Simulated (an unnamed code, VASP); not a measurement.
# CdBr2 in two plane-wave programs, part 2 of 2

Aim: how closely do two programs agree when they are given the same cell, functional and k mesh? The cell is generated by rule, not measured, and may not be a known phase. The cell is taken from a series of runs on this material, whose earlier steps may have relaxed, scaled, displaced or heated it; both programs get it as it stands.

VASP 6.6.1 and the unnamed code.

So far: The structure; VASP: relaxation of cell and atoms, PBEsol.

The structure was built from a prototype and need not be the compound's stable phase.

## 3. The unnamed code: relaxation of cell and atoms, PBEsol

Level of this step: the unnamed code beside VASP: Kohn-Sham DFT, plane waves, PBEsol (unnamed code).

Unnamed-code runs on norm-conserving files, of PseudoDojo where its log says so.

The same cell, functional, mesh and smearing now go to the unnamed code, which takes its cutoff from its data sets.

Contents of input.yaml:

```yaml
crystal:
  lattice:
    - [0.0, 3.46098, 3.46098]
    - [3.46098, 0.0, 3.46098]
    - [3.46098, 3.46098, 0.0]
  atoms:
    - { symbol: Cd, position: [0.0, 0.0, 0.0] }
    - { symbol: Br, position: [0.25, 0.25, 0.25] }
    - { symbol: Br, position: [0.75, 0.75, 0.75] }
kpoints:
  mp_grid: { grid: [8, 8, 8] }
hamiltonian:
  xc: pbesol
  pseudopotentials: { kind: nc }
scf:
  occupations: { method: gaussian, width: 0.01 }
output:
  forces: true
  stress: true
  eigenvalues: true
  write_density: true
  write_potential: true
  elf: true
  volumetric_format: npy
relax:
  adjacent_minimum: "off"
  f_tol: 0.005
  max_steps: 80
  cell: { stress_tol: 0.05 }
```

Started as:

```sh
dft run input.yaml --threads 4 --pin off --max-ram 7168MiB --backend cpu --events-out ev --progress --plain --runs-dir out
```

Numbers of over 12 decimals in the logs are rounded to 6 here.

Log:

```text
Engine: dft, x86_64-unknown-linux-gnu
Pseudopotentials: kind: nc
Pseudopotential: Cd, nc, valence charge 20, recommended cutoff 1387.780699 eV (normal), Cd.nc.paw (PseudoDojo's, or run here from an input of PseudoDojo's: the run reads no file of this project's for it)
Pseudopotential: Br, nc, valence charge 7, recommended cutoff 625.861884 eV (normal), Br.nc.paw (PseudoDojo's, or run here from an input of PseudoDojo's: the run reads no file of this project's for it)
Functional definition: PBEsol
  exchange = pbesol_x
  correlation = pbesol_c
Crystal: 3 atoms, lattice volume = 82.914 Å³
Basis set: ecut = 1387.780699 eV, 9721 PW (Γ), exchange–correlation on 120×120×120 points (8 copies of the dense FFT grid, shifted against one another)
Bands: 21, of which v1, the nominal top of the filled ones, is band 17 counted from 1 (16 counted from 0)
Symmetry: 48 space group operations
Space group: Fm-3m (ITA 225), of the structure as read, at distance tolerance 4.4e-5 Å
k-points: 29 of 512
Non-local potential: Cd, projectors of the file, l = 0: 2, l = 1: 2, l = 2: 2
Non-local potential: Br, projectors of the file, l = 0: 2, l = 1: 2, l = 2: 2
Initial density: superposition of atomic densities (chi_scale 0.1, normalization cell, long waves kept (reshape's long-wave potential 0.00 eV rms))
Initial wavefunctions: pseudopotential atomic-orbital guess
Functional: x = pbesol(κ = 0.804, μ = 0.123457), c = pbesol(β = 0.046)
SCF iter   1: F=—  HF=-5625.679725 eV  |F-HF|=—  |Δ(HF+E_count)|=         —  Δρ=6.33e-2  dr2=2.95e0  ethr=3.10e-3  ⟨swp⟩=7.3  Hψ=3447  notcnv=0
preconditioner: auto → none  [insulator: Δε(μ)=0.351 eV  Ē_g=12.093 eV  σ=0.010 eV  W_gap=0.67  n_scr=14 (ndim 8)  ℏωp=20.8 eV  f_vac=0.079  D(μ)=0.60/eV (n_scr^D=0)  ε∞_Penn≈4.0]
SCF iter   2: F=—  HF=-5624.743443 eV  |F-HF|=—  |Δ(HF+E_count)|=   9.36e-1  Δρ=2.29e-2  dr2=3.17e-1  ethr=3.10e-3  ⟨swp⟩=3.0  Hψ=1565  notcnv=0
SCF iter   3: F=—  HF=-5624.640762 eV  |F-HF|=—  |Δ(HF+E_count)|=   1.03e-1  Δρ=7.00e-3  dr2=1.42e-2  ethr=9.34e-4  ⟨swp⟩=3.0  Hψ=1172  notcnv=0
SCF iter   4: F=—  HF=-5624.639150 eV  |F-HF|=—  |Δ(HF+E_count)|=   1.61e-3  Δρ=1.46e-3  dr2=5.94e-4  ethr=4.17e-5  ⟨swp⟩=2.0  Hψ=1440  notcnv=0
SCF iter   5: F=—  HF=-5624.639038 eV  |F-HF|=—  |Δ(HF+E_count)|=   1.13e-4  Δρ=1.03e-4  dr2=3.17e-6  ethr=1.75e-6  ⟨swp⟩=2.0  Hψ=1163  notcnv=0
SCF iter   6: F=—  HF=-5624.638712 eV  |F-HF|=—  |Δ(HF+E_count)|=   3.26e-4  Δρ=4.15e-5  dr2=2.98e-7  ethr=9.32e-9  ⟨swp⟩=2.0  Hψ=1102  notcnv=0
SCF iter   7: F=-5624.638712 eV  HF=-5624.638712 eV  |F-HF|=1.47e-9  |Δ(HF+E_count)|=   9.01e-8  Δρ=6.61e-6  dr2=1.25e-8  ethr=2.94e-10  ⟨swp⟩=12.5  Hψ=5485  notcnv=0
SCF 1 converged in 7 iterations: F = -5624.638712 eV  dr2 = 1.25e-8
relax step   1: F+E_penalty+E_count = -5624.63871218 eV  Δ(F+E_penalty+E_count) = +0.000e0 eV  max|allowed force component| = 4.626e-18 eV/Å  Δτ_max = 0.0000 Å  P = -1.159 GPa  Ω = 82.914 Å³  (7 SCF iters, dr2 threshold 1.00e-7 eV, accepted)
[...]
relax step   2: F+E_penalty+E_count = -5624.64679191 eV  Δ(F+E_penalty+E_count) = -8.080e-3 eV  max|allowed force component| = 4.318e-17 eV/Å  Δτ_max = 0.0000 Å  P = +0.227 GPa  Ω = 80.387 Å³  energy of the carried Pulay correction = +3.966e-4 eV  (5 SCF iters, dr2 threshold 3.00e-7 eV, accepted)
[...]
relax step   3: F+E_penalty+E_count = -5624.64699755 eV  Δ(F+E_penalty+E_count) = -2.056e-4 eV  max|allowed force component| = 4.395e-17 eV/Å  Δτ_max = 0.0000 Å  P = -0.011 GPa  Ω = 80.789 Å³  energy of the carried Pulay correction = +3.326e-4 eV  (4 SCF iters, dr2 threshold 1.28e-7 eV, accepted)
[...]
relax step   4: F+E_penalty+E_count = -5624.64674451 eV  Δ(F+E_penalty+E_count) = +2.530e-4 eV  max|allowed force component| = 3.855e-17 eV/Å  Δτ_max = 0.0000 Å  P = -0.023 GPa  Ω = 80.789 Å³  stress off target by 2.30e-2 GPa  SCF on the basis re-selected at this cell (its energy is not comparable with the rows above)  (5 SCF iters)
basis re-selected at this cell: Δ(F+E_penalty+E_count) = +2.530e-4 eV, ΔP = -0.012 GPa vs the last step (what re-selecting the basis moved, of the pressure what is left beyond the Pulay correction that the steps carried, after the strain that the cell walked since its last selection, with what the two solves' SCF thresholds leave and, on support functions, any second-order correction that the steps lacked; it is no m [...]
SCF converged after 5 iterations
Free energy (F): -5624.646745 eV
Harris-Foulkes:  -5624.646745 eV  (|F-HF|=9.09e-13)
Internal energy: -5624.646745 eV  (E = F + TS)
E sigma→0 (E₀):  -5624.646745 eV
Fermi energy:    6.001605 eV
--- Per-component energies (eV) ---
  E_band       = -539.825231
  E_kinetic    = 1913.176046
  E_local      = -5796.692992  (includes V_loc(G=0)·N_el)
  E_nonlocal   = 229.696302
  E_hartree    = 1942.606591
  E_xc         = -934.659876
  E_vxc        = -771.217688  (∫ρ·V_xc dr)
  E_ewald      = -2978.772814
  E_smearing   = -0.000000  (= −TS)
  E_closure    = 0.000000  (closes the sum)
  Σ components = -5624.646745   (vs F -5624.646745, Δ=0.00e0)
--- Forces (eV/Å), atoms counted from 1 ---
  atom   1  Cd    -0.00000000    -0.00000000     0.00000000
  atom   2  Br    -0.00000000    -0.00000000    -0.00000000
  atom   3  Br     0.00000000     0.00000000     0.00000000
  max |Σ_I F_I| component: 2.31e-18 eV/Å
--- Stress (GPa, compression-positive) ---
       -0.022999      -0.000000      -0.000000
       -0.000000      -0.022999      -0.000000
       -0.000000      -0.000000      -0.022999
  P = ⅓ Tr σ = -0.0230 GPa (-0.230 kbar)
--- Band table (eV; the first three rows and the last of 29) ---
  k-point 0: bands = [... 13 lower, 3.6256, 4.8752, 4.8752, 4.8752, 6.1330, 10.3866, 10.3866, 10.3866]
  k-point 1: bands = [... 13 lower, 3.5981, 4.3034, 4.7783, 4.7783, 6.9613, 10.4885, 10.6210, 10.6210]
  k-point 2: bands = [... 13 lower, 3.5407, 3.7857, 4.5485, 4.5485, 8.0175, 11.0739, 11.2681, 11.2681]
  k-point 28: bands = [... 13 lower, 3.6445, 3.6445, 5.6931, 5.8696, 8.3545, 12.0070, 12.7373, 12.7373]
--- Relaxed structure (3 steps of the walk, 3 accepted, 1 SCFs on fresh bases) ---
  F+E_penalty+E_count = -5624.64674451 eV   max|allowed force component| = 3.855e-17 eV/Å   (the final SCF, on the basis selected at the relaxed cell)
  cell:  # Å, volume = 80.7892 Å³
    - [0, 3.431161, 3.431161]
    - [3.431161, 0, 3.431161]
    - [3.431161, 3.431161, 0]
  atoms:
    - { symbol: Cd, position: [0, 0, 0] }
    - { symbol: Br, position: [0.25, 0.25, 0.25] }
    - { symbol: Br, position: [0.75, 0.75, 0.75] }
```

Wall time 46 s (4 threads of AMD EPYC 7R43 (Zen 3), shared host); peak memory 0.77 GiB.

## 4. Differences

Known differences besides the potentials themselves: the data sets hold 34 valence electrons in the unnamed code (on norm-conserving files, of PseudoDojo where its log says so) and 26 in VASP; the cutoff is 1387.78 eV in the unnamed code and 600 eV in VASP; the unnamed code adds a Pulay correction to the stress that steers its cell, VASP none. Total energies have different zeros and are not compared.

The two programs side by side:

| quantity | unnamed code | VASP | difference |
| --- | --- | --- | --- |
| volume (Å³) | 80.79 | 81.05 | -0.32 % |
| edge a after relaxation, in the typed setting (Å) | 4.852 | 4.857 | -0.10 % |

## 5. Summary of results

```json
{
 "difference in volume (relaxation of cell and atoms, PBEsol)": "-0.32 %"
}
```

In words: The difference in volume is -0.32 % (relaxation of cell and atoms, PBEsol), within the 1.2 % picked in this series as the mark of a large difference, as far as the stopping tolerances let one tell. The data sets hold unlike numbers of valence electrons (34 in the unnamed code and 26 in VASP), so part of the differences may come from the potentials. How closely two codes agree says nothing of how well the functional describes the real material.

[Lines on the potential files, build, host, timing and source positions are cut from VASP's logs without a mark.]

[Logs are printed without paths, hosts, clocks, repeated set-up lines and the standing remarks that a program may print on its own settings, such as how far it seeks lower states.]

[Hosts, paths, dates, database ids (printed as entryN), source tags and the programs' standing remarks are cut or masked in the printed files.]

[VASP runs that did not converge can be left out without a line of their own.]
